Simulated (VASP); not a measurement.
# A VASP study of Na2B (PBEsol): structure first, properties next, part 3 of 5

Wanted: the relaxed cell of Na2B and its properties. The cell is generated by rule, not measured, and may not be a known phase.

VASP 6.6.1; PBEsol; plane waves and PAW (Na_pv, B); invented cell.

Still holding for the runs below: This run has no spin polarisation. Its electron count is odd, so without a moment it is a metal by construction. The k-mesh is coarse for a metal.

So far. Step 3 (Relaxing cell and atoms (PBEsol)): It ends with forces that vanish by symmetry and a pressure of 0.00 GPa. Step 4 (Second relaxation): It ends with forces that vanish by symmetry and a pressure of 0.00 GPa. The relaxed cell has a = 5.150, c = 2.389 Å (conventional setting).

**5. Single point with fields (PBEsol)**

The relaxed cell gets a fresh self-consistent run, on a basis set for its own volume, to fix the density and to check the remaining stress.

Input file INCAR:

```
SYSTEM = Na2B
PREC = Accurate
ENCUT = 420
EDIFF = 1E-06
NELM = 100
ISMEAR = -1
SIGMA = 0.05
LREAL = .FALSE.
ALGO = Normal
GGA = PS
NBANDS = 14
LORBIT = 11
LWAVE = .FALSE.
LCHARG = .TRUE.
ISIF = 2
LELF = .TRUE.
LVHAR = .TRUE.
```

Input file POSCAR:

```
Na2B
1.0
    5.1497331615      0.0000000000      0.0000000000
    0.0000000000      5.1497331615      0.0000000000
    0.0000000000      0.0000000000      2.3889927888
Na B
2 1
Direct
    0.0000000000      0.5000000000      0.5000000000
    0.5000000000      0.0000000000      0.5000000000
    0.0000000000      0.0000000000      0.5000000000
```

Input file KPOINTS:

```
Automatic mesh
0
Gamma
5 5 11
0 0 0
```

The projector-augmented-wave data sets are Na_pv and B (PBE family, release 64).

Run with:

```console
mpirun -np 1 vasp_std
```

The log of the run:

```text
[... set-up lines as in an earlier step ...]
 entering main loop
       N       E                     dE             d eps       ncg     rms          rms(c)
DAV:   1     0.108792866042E+03    0.10879E+03   -0.80790E+03  1008   0.105E+03
DAV:   2    -0.149990377867E+01   -0.11029E+03   -0.10738E+03  1092   0.301E+02
DAV:   3    -0.715216554053E+01   -0.56523E+01   -0.55925E+01  1266   0.768E+01
DAV:   4    -0.723116572116E+01   -0.79000E-01   -0.78924E-01  1140   0.998E+00
DAV:   5    -0.723260255779E+01   -0.14368E-02   -0.14367E-02  1306   0.134E+00    0.279E+00
DAV:   6    -0.636253611503E+01    0.87007E+00   -0.12366E+00  1438   0.625E+00    0.949E-01
DAV:   7    -0.632715813752E+01    0.35378E-01   -0.15346E-01  1128   0.190E+00    0.604E-01
DAV:   8    -0.631819249951E+01    0.89656E-02   -0.25463E-02  1044   0.998E-01    0.149E-01
DAV:   9    -0.631594248620E+01    0.22500E-02   -0.40421E-03  1292   0.378E-01    0.549E-02
DAV:  10    -0.631602711271E+01   -0.84627E-04   -0.12878E-03  1114   0.168E-01    0.429E-02
DAV:  11    -0.631592406628E+01    0.10305E-03   -0.31234E-04  1164   0.988E-02    0.202E-03
DAV:  12    -0.631592575816E+01   -0.16919E-05   -0.17610E-05  1072   0.185E-02    0.181E-03
DAV:  13    -0.631592569661E+01    0.61546E-07   -0.41926E-07   864   0.318E-03
   1 F= -.63159257E+01 E0= -.63109355E+01  d E =-.998047E-02
```

Wall time 16 s (1 MPI rank of AMD EPYC 7R43, shared host); peak memory 0.12 GiB.

From OUTCAR (step 5):

```text
   ENCUT  =  420.0 eV  30.87 Ry    5.56 a.u.   8.61  8.61  3.99*2*pi/ulx,y,z

   NELECT =      17.0000    total number of electrons

 E-fermi :   1.6401

 k-point     1 :       0.0000    0.0000    0.0000
  band No.  band energies     occupation
    ...
      6     -23.1267      2.00000
      7      -6.1449      2.00000
      8       0.0566      2.00000
      9       0.0566      2.00000
     10       0.6843      2.00000
     11       4.5655      0.00000
     12       6.5399      0.00000
     13       6.5399      0.00000
     14       7.2581      0.00000

  Total       -0.0090752     -0.0090752     -0.0093339      0.0000000     -0.0000000      0.0000000
  in kB       -0.2294988     -0.2294988     -0.2360431      0.0000000     -0.0000000      0.0000000
  external PRESSURE =      -0.2316803 kB  Pullay stress =       0.0000000 kB

 POSITION                                       TOTAL-FORCE (eV/Angst)
 -----------------------------------------------------------------------------------
      0.00000      2.57487      1.19450         0.000000      0.000000      0.000000
      2.57487      0.00000      1.19450         0.000000      0.000000      0.000000
      0.00000      0.00000      1.19450         0.000000      0.000000      0.000000
 -----------------------------------------------------------------------------------
    total drift:                                0.000000      0.000000      0.000000

  FREE ENERGIE OF THE ION-ELECTRON SYSTEM (eV)
  ---------------------------------------------------
  free  energy   TOTEN  =        -6.3159256966 eV

  energy  without entropy=       -6.3059452253  energy(sigma->0) =       -6.31093546

[... 5 parts as in an earlier step ...]

[... 11 further parts left out ...]
```

Numbers from this step:

```
SCF cycles              : 13
free energy (TOTEN)     : -6.316 eV
energy at zero smearing : -6.311 eV
pressure                : -0.02317 GPa
```

Valence electrons inside each PAW sphere by angular momentum. Sphere charges, by row:

| atom | s (e) | p (e) | d (e) | tot (e) |
| --- | --- | --- | --- | --- |
| Na1 | 0.11 | 5.997 | 0 | 6.107 |
| Na2 | 0.11 | 5.997 | 0 | 6.107 |
| B3 | 0.761 | 0.697 | 0 | 1.458 |

ELF in the ab plane of the cell as run, not the conventional one, at fractional z = 0.500, with atoms of Na and B within 0.2 Å of it. It is the smooth field of the valence electrons, not physical close to the nuclei.

Values, 14 rows by 14 columns, each cell a mean:
```
0.30 0.66 0.83 0.58 0.10 0.24 0.17 0.08 0.27 0.13 0.27 0.77 0.80 0.48
0.77 0.83 0.83 0.61 0.15 0.10 0.28 0.30 0.21 0.06 0.34 0.76 0.84 0.80
0.77 0.77 0.74 0.59 0.25 0.05 0.06 0.07 0.04 0.10 0.41 0.68 0.76 0.77
0.26 0.30 0.38 0.42 0.32 0.14 0.06 0.05 0.09 0.21 0.39 0.41 0.34 0.27
0.15 0.09 0.07 0.15 0.25 0.24 0.19 0.18 0.21 0.26 0.21 0.10 0.06 0.13
0.21 0.29 0.11 0.04 0.15 0.24 0.25 0.25 0.25 0.21 0.09 0.04 0.21 0.27
0.01 0.22 0.21 0.03 0.10 0.22 0.26 0.26 0.25 0.18 0.05 0.07 0.30 0.08
0.08 0.28 0.17 0.03 0.12 0.23 0.26 0.26 0.25 0.19 0.06 0.06 0.28 0.17
0.26 0.19 0.06 0.08 0.20 0.25 0.23 0.22 0.24 0.24 0.14 0.05 0.10 0.24
0.10 0.12 0.19 0.29 0.31 0.20 0.12 0.10 0.15 0.25 0.32 0.25 0.15 0.10
0.57 0.60 0.61 0.54 0.29 0.08 0.03 0.03 0.04 0.15 0.42 0.59 0.61 0.58
0.82 0.84 0.80 0.61 0.19 0.06 0.17 0.21 0.11 0.07 0.38 0.74 0.83 0.83
0.56 0.76 0.84 0.60 0.12 0.19 0.28 0.22 0.29 0.09 0.30 0.77 0.83 0.66
0.10 0.56 0.82 0.57 0.10 0.26 0.08 0.01 0.21 0.15 0.26 0.77 0.77 0.30
```
Columns run along a (5.1 Å), rows up along b (5.1 Å). Atoms in or near the plane, at fractional coordinates: Na at (0.00, 0.50), Na at (0.50, 0.00), B at (0.00, 0.00).

Electrostatic potential energy in the ab plane of the cell as run, not the conventional one, at fractional z = 0.500, with atoms of Na and B within 0.2 Å of it. With pseudopotentials it is smooth inside the atoms' cores, unlike the true potential.

Ten even steps from '0' (-29 eV) to '9' (2 eV), each cell a mean:
```
31798410269841
36899743589984
89999988899998
89999999999999
67899999999986
23799999999852
02689999999830
02689999999841
45899999999974
88999999999998
99999988999999
68999866789987
03898522379961
80698400268833
```
Columns run along a (5.1 Å; values clipped at the 3rd and 97th percentile), rows up along b (5.1 Å). Atoms in or near the plane, at fractional coordinates: Na at (0.00, 0.50), Na at (0.50, 0.00), B at (0.00, 0.00).

Valence density in the ab plane of the cell as run, not the conventional one, at fractional z = 0.500, with atoms of Na and B within 0.2 Å of it. It is the smooth field of the valence electrons, not physical close to the nuclei.

Ten steps, logarithmic in the rise over the least value, from '_' (0 e/Å³) to '@' (10 e/Å³), each cell a mean:
```
------::..++%%@@##--..::----
----::....::++**==......::--
::::....____....______....::
......__________________....
--::____________________..--
%%**::__________________==##
@@%%--________________..**@@
@@##--________________..++%%
**==..__________________::++
....____________________....
::....________________....::
--::::..__..----::__....::--
----::....==##%%**::..::----
------::..**@@@@%%--..::----
```
Columns run along a (5.1 Å), rows up along b (5.1 Å). Atoms in or near the plane, at fractional coordinates: Na at (0.00, 0.50), Na at (0.50, 0.00), B at (0.00, 0.00).

In this run the pressure is -0.02 GPa, small enough to go on.

**6. Band structure (PBEsol)**

The mesh alone shows little of the dispersion and can miss band extrema, so KPOINTS_OPT adds a path through the symmetry points after the self-consistent cycle.

Input file INCAR:

```
SYSTEM = Na2B
PREC = Accurate
ENCUT = 420
EDIFF = 1E-06
NELM = 100
ISMEAR = -1
SIGMA = 0.05
LREAL = .FALSE.
ALGO = Normal
GGA = PS
NBANDS = 21
LORBIT = 11
LWAVE = .FALSE.
LCHARG = .FALSE.
```

POSCAR is that of step 5.

KPOINTS is that of step 5.

Input file KPOINTS_OPT:

```
Line mode
16
Line-mode
Reciprocal
  0.00000000   0.00000000   0.00000000 GAMMA
  0.00000000   0.50000000   0.00000000 X

  0.00000000   0.50000000   0.00000000 X
  0.50000000   0.50000000   0.00000000 M

  0.50000000   0.50000000   0.00000000 M
  0.00000000   0.00000000   0.00000000 GAMMA

  0.00000000   0.00000000   0.00000000 GAMMA
  0.00000000   0.00000000   0.50000000 Z

  0.00000000   0.00000000   0.50000000 Z
  0.00000000   0.50000000   0.50000000 R

  0.00000000   0.50000000   0.50000000 R
  0.50000000   0.50000000   0.50000000 A

  0.50000000   0.50000000   0.50000000 A
  0.00000000   0.00000000   0.50000000 Z

  0.00000000   0.50000000   0.00000000 X
  0.00000000   0.50000000   0.50000000 R

  0.50000000   0.50000000   0.00000000 M
  0.50000000   0.50000000   0.50000000 A
```

Run with:

```console
mpirun -np 1 vasp_std
```

The log of the run:

```text
[... set-up lines as in an earlier step ...]
 entering main loop
       N       E                     dE             d eps       ncg     rms          rms(c)
DAV:   1     0.131229360771E+03    0.13123E+03   -0.72307E+03  1543   0.698E+02
DAV:   2     0.542233409184E+00   -0.13069E+03   -0.12504E+03  1556   0.248E+02
DAV:   3    -0.712137523193E+01   -0.76636E+01   -0.75761E+01  1888   0.616E+01
DAV:   4    -0.723110928622E+01   -0.10973E+00   -0.10966E+00  1727   0.807E+00
DAV:   5    -0.723260630782E+01   -0.14970E-02   -0.14970E-02  1783   0.935E-01    0.279E+00
DAV:   6    -0.636575739727E+01    0.86685E+00   -0.87221E-01  2089   0.417E+00    0.940E-01
DAV:   7    -0.632725617448E+01    0.38501E-01   -0.95126E-02  1858   0.117E+00    0.608E-01
DAV:   8    -0.631762798552E+01    0.96282E-02   -0.16578E-02  1677   0.638E-01    0.133E-01
DAV:   9    -0.631592548148E+01    0.17025E-02   -0.29728E-03  1775   0.254E-01    0.485E-02
DAV:  10    -0.631594272518E+01   -0.17244E-04   -0.31415E-04  1795   0.672E-02    0.246E-02
DAV:  11    -0.631592544888E+01    0.17276E-04   -0.40622E-05  1818   0.291E-02    0.178E-03
DAV:  12    -0.631592563502E+01   -0.18614E-06   -0.23077E-06  1736   0.615E-03
   1 F= -.63159256E+01 E0= -.63109359E+01  d E =-.997955E-02
 Start KPOINTS_OPT (optional k-point list driver)
k-point batch [1-36\144]
       N       E                     dE             ncg
DAV:   1    -0.578831769690E+04   -0.12142E+05     1527
DAV:   2    -0.103124836249E+05   -0.45242E+04     1662
DAV:   3    -0.105668151378E+05   -0.25433E+03     1864
DAV:   4    -0.105701856592E+05   -0.33705E+01     1697
DAV:   5    -0.105702296543E+05   -0.43995E-01     1760
DAV:   6    -0.105702305830E+05   -0.92870E-03     1736
DAV:   7    -0.105702306076E+05   -0.24592E-04     1801
DAV:   8    -0.105702306082E+05   -0.61575E-06     1325
[...]
k-point batch [109-144\144]
       N       E                     dE             ncg
DAV:   1    -0.552873837356E+04   -0.23423E+05     1522
DAV:   2    -0.100846828334E+05   -0.45559E+04     1583
DAV:   3    -0.103471955343E+05   -0.26251E+03     1885
DAV:   4    -0.103508829976E+05   -0.36875E+01     1746
DAV:   5    -0.103509350861E+05   -0.52089E-01     1750
DAV:   6    -0.103509362903E+05   -0.12043E-02     1789
DAV:   7    -0.103509363250E+05   -0.34649E-04     1847
DAV:   8    -0.103509363259E+05   -0.94050E-06     1312
```

Run time: 67 s. Hardware: 1 MPI rank; peak memory 0.15 GiB.

Parts of OUTCAR (step 6):

```text
   k-points           NKPTS =     36   k-points in BZ     NKDIM =     36   number of bands    NBANDS=     21

   NELECT =      17.0000    total number of electrons

 E-fermi :   1.6401

 k-point     1 :       0.0000    0.0000    0.0000
  band No.  band energies     occupation
    ...
      6     -23.1268      2.00000
      7      -6.1448      2.00000
      8       0.0567      2.00000
      9       0.0567      2.00000
     10       0.6842      2.00000
     11       4.5655      0.00000
     12       6.5398      0.00000
     13       6.5398      0.00000
     14       7.2582      0.00000
     15       8.9685      0.00000
    ...

  Total       -0.0081891     -0.0081891     -0.0073777      0.0000000     -0.0000000      0.0000000
  in kB       -0.2070911     -0.2070911     -0.1865717      0.0000000     -0.0000000      0.0000000
  external PRESSURE =      -0.2002513 kB  Pullay stress =       0.0000000 kB

  FREE ENERGIE OF THE ION-ELECTRON SYSTEM (eV)
  ---------------------------------------------------
  free  energy   TOTEN  =        -6.3159256350 eV

  energy  without entropy=       -6.3059460841  energy(sigma->0) =       -6.31093586

[... 9 parts as in an earlier step ...]

[... 8 further parts left out ...]
```

This step gave:

```
SCF cycles : 12
bands      : 21
pressure   : -0.02003 GPa
```

Electronic bands along the path, in eV, zero at the Fermi level; # counts the bands kept:

| point | #1 | #2 | #3 | #4 | #5 | #6 | #7 |
| --- | --- | --- | --- | --- | --- | --- | --- |
| Γ | -7.78 | -1.58 | -1.58 | -0.96 | 2.93 | 4.90 | 4.90 |
| 0.47 of the way | -7.68 | -2.59 | -1.51 | 0.04 | 2.95 | 3.56 | 4.59 |
| X | -7.53 | -3.26 | -1.41 | 1.39 | 1.55 | 2.81 | 6.37 |
| 0.53 of the way | -7.41 | -3.01 | -2.23 | 0.09 | 2.93 | 3.85 | 7.48 |
| M | -7.30 | -2.71 | -2.71 | -0.66 | 4.23 | 4.23 | 6.80 |
| 0.47 of the way | -7.52 | -2.66 | -2.28 | 0.48 | 2.48 | 3.74 | 6.40 |
| Γ | -7.78 | -1.58 | -1.58 | -0.96 | 2.93 | 4.90 | 4.90 |
| 0.47 of the way | -6.58 | -0.42 | -0.42 | 0.41 | 4.16 | 4.42 | 5.96 |
| Z | -2.52 | -2.29 | 2.32 | 2.32 | 4.55 | 5.77 | 6.16 |
| 0.53 of the way | -2.42 | -2.27 | 1.96 | 2.34 | 3.96 | 6.23 | 6.25 |
| R | -2.34 | -2.24 | 1.70 | 2.36 | 3.62 | 6.35 | 6.72 |
| 0.47 of the way | -2.27 | -2.23 | 1.76 | 2.13 | 3.88 | 5.26 | 6.28 |
| A | -2.21 | -2.18 | 1.85 | 1.85 | 4.68 | 4.68 | 5.07 |
| 0.47 of the way | -2.34 | -2.24 | 1.99 | 2.06 | 4.04 | 5.11 | 6.26 |
| Z | -2.52 | -2.29 | 2.32 | 2.32 | 4.55 | 5.77 | 6.16 |
| jump to X | -7.53 | -3.26 | -1.41 | 1.39 | 1.55 | 2.81 | 6.37 |
| 0.53 of the way | -6.01 | -1.50 | 0.08 | 2.90 | 3.21 | 3.44 | 4.49 |
| R | -2.34 | -2.24 | 1.70 | 2.36 | 3.62 | 6.35 | 6.72 |
| jump to M | -7.30 | -2.71 | -2.71 | -0.66 | 4.23 | 4.23 | 6.80 |
| 0.53 of the way | -5.84 | -0.98 | -0.98 | 1.06 | 3.35 | 5.40 | 5.40 |
| A | -2.21 | -2.18 | 1.85 | 1.85 | 4.68 | 4.68 | 5.07 |

Of the projections kept (Na, B), the largest for each band there; the rest of the weight can lie on other orbitals:

| point | #1 | #2 | #3 | #4 | #5 | #6 | #7 |
| --- | --- | --- | --- | --- | --- | --- | --- |
| Γ | B 0.89 | B 0.79 | B 0.79 | Na 0.55 | Na 1.00 | Na 0.53 | Na 0.53 |
| X | B 0.91 | Na 0.52 | B 0.83 | B 0.90 | Na 0.77 | Na 1.00 | Na 0.78 |
| M | B 0.93 | B 0.57 | B 0.57 | Na 1.00 | B 0.65 | B 0.65 | B 0.53 |
| Γ | B 0.89 | B 0.79 | B 0.79 | Na 0.55 | Na 1.00 | Na 0.53 | Na 0.53 |
| Z | B 0.93 | B 0.95 | B 0.89 | B 0.89 | Na 0.65 | Na 0.60 | - |
| R | B 0.94 | B 0.97 | B 0.83 | B 0.91 | Na 1.00 | Na 0.78 | B 0.67 |

The electronic bands as a text plot (rows in eV, shown from -7.8 to 6.3 only):

```
    6.0 |*          * *  *****  **** **********      ***
    5.5 |   *        * ****           *  *  *               ***
    4.9 |* *          ***   *          *****      * **    **   **
    4.3 | *     ***   *    *    ***    * ******    *  * **
    3.7 | *   *** ***    **    *   ****           **** *       *
    3.1 |***** *   * ****   * *                *** **       *
    2.5 |  *        *           ******       **   * *  *     **
    1.9 |   * *              * * ************   **    *         *
    1.3 |    *               **                **    * *    ** *
    0.8 |   * *     *       **                       **       *
    0.2 |  *   *   * *     **                      ***     *  *
   -0.4 | *     ***   *  ***  *                   *     ***  *
   -1.0 |*             ****    *                **  * *     *  *
   -1.6 |******       ***                      *   *   *   *    *
   -2.2 | *    *   ***          ***************   *      **
   -2.8 |  *   ******           **            * **     **       *
   -3.4 |   ***                                *      *        *
   -4.0 |                      *
   -4.5 |                     *                      *        *
   -5.1 |                    *
   -5.7 |                                          **       **
   -6.3 |                  **                              *
   -6.9 |                 *                      **      **
   -7.5 |*****************                     **       *
         Γ   X   M     Γ        Z   R   A    Z|X      R|M       A
```

There is no gap at this level.

Of the bands kept, 3 cross the Fermi level on this path.

(Continued in part 4 of 5.)

[Lines on the potential files, build, host, timing and source positions are cut from VASP's logs without a mark.]

[Logs are printed without paths, hosts, clocks, repeated set-up lines and the standing remarks that a program may print on its own settings, such as how far it seeks lower states.]

[Hosts, paths, dates, database ids (printed as entryN), source tags and the programs' standing remarks are cut or masked in the printed files.]

[A measured line is paired with the nearest computed mode of its activity, which favours agreement.]

[In band tables of VASP the shares of atoms and orbitals are scaled to a sum of 1 inside the atoms' spheres.]
